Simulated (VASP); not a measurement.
The system is KTaGa3.

```
K Ta Ga
1.0
     4.48468    0.00000    0.00000
     0.00000    4.48468    0.00000
     0.00000    0.00000    4.48468
K Ta Ga
1 1 3
Direct
  0.00000 0.00000 0.00000
  0.50000 0.50000 0.50000
  0.50000 0.50000 0.00000
  0.00000 0.50000 0.50000
  0.50000 0.00000 0.50000
```

The cell was built by a generator and needn't be a form met in nature.

Base run:

| Item | Value |
| --- | --- |
| Program | VASP 6.6.1 |
| Functional | PBE |
| Potentials or basis | VASP PAW PBE potentials, release 64 (K_sv, Ta_pv, Ga_d) |
| Cutoff | 520 eV |
| k mesh | 4 × 4 × 4 |
| Occupations | gaussian, width 0.018 eV |
| Spin | no spin polarisation |

Its results: band gap on the k mesh none (metal or under the smearing width); pressure 45.1 GPa.

Task: The run is repeated on the same cell with these changes: functional from PBE to revPBE; k mesh from 4 × 4 × 4 to 4 × 4 × 4, shifted. What comes out?

Result: Band gap on the k mesh none (metal or under the smearing width); pressure 47.6 GPa.

Several settings changed at once, so the effect can't be laid on one alone.

Caveats: the pressure on the cell as given is tens of GPa; the PAW data sets were made with another functional, which shifts forces and pressure a little (some runs).

Wall times with 5 atoms in the input: revPBE single point, 14 s; PBE single point, 27 s. They ran on one MPI rank of Intel Xeon 6975P-C (Granite Rapids). Launch command: `mpirun -np 1 vasp_std > vasp.out`. This isn't a like-for-like benchmark. The hosts were shared, so the times are rough.
